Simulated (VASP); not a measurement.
A convergence study with VASP on NbB (space group Cmcm): one setting is varied, all else stays as given below, so the limit is that of these other settings.

```
CELL_PARAMETERS angstrom
      1.65620    -4.39055     0.00000
      1.65620     4.39055     0.00000
      0.00000     0.00000     3.17540
ATOMIC_POSITIONS crystal
  Nb 0.85465 0.14535 0.75000
  Nb 0.14535 0.85465 0.25000
  B  0.55799 0.44201 0.75000
  B  0.44201 0.55799 0.25000
```

Calculation: PBEsol GGA, VASP's PBE PAW potentials (set 64) (plane waves; VASP). The tightest run used: 700 eV cut-off, 13×13×13 Γ-centred mesh, tetrahedra with Blöchl corrections, potentials Nb_sv B.

```json
[
 {"setting": "3×3×3 mesh", "E (eV/atom)": "-9.8252", "pressure (GPa)": "-7.13", "largest force (eV/Å)": "0.045", "irreducible k-points": "8"},
 {"setting": "4×4×4 mesh", "E (eV/atom)": "-9.8376", "pressure (GPa)": "-7.43", "largest force (eV/Å)": "0.309", "irreducible k-points": "21"},
 {"setting": "5×5×5 mesh", "E (eV/atom)": "-9.8376", "pressure (GPa)": "-7.64", "largest force (eV/Å)": "0.024", "irreducible k-points": "27"}
]
```

Question: These are the cheaper rows. Estimate the energy and pressure at 13×13×13 mesh, and how far the last row shown lies from them.

Answer: 
| quantity | tightest run | last row shown is off by |
|---|---|---|
| E (eV/atom) | -9.8387 | 0.0011 |
| pressure (GPa) | -7.69 | 0.05 |

The structure comes from a computed database's NbB entry (Cmcm); how it stands against other phases isn't given here. The cell was not relaxed at this level. In a metal such as this, tetrahedra with Blöchl corrections give forces and stresses that aren't exact derivatives of the energy. The largest force jumps between these coarse meshes without a trend, so its limit can't be read from them.
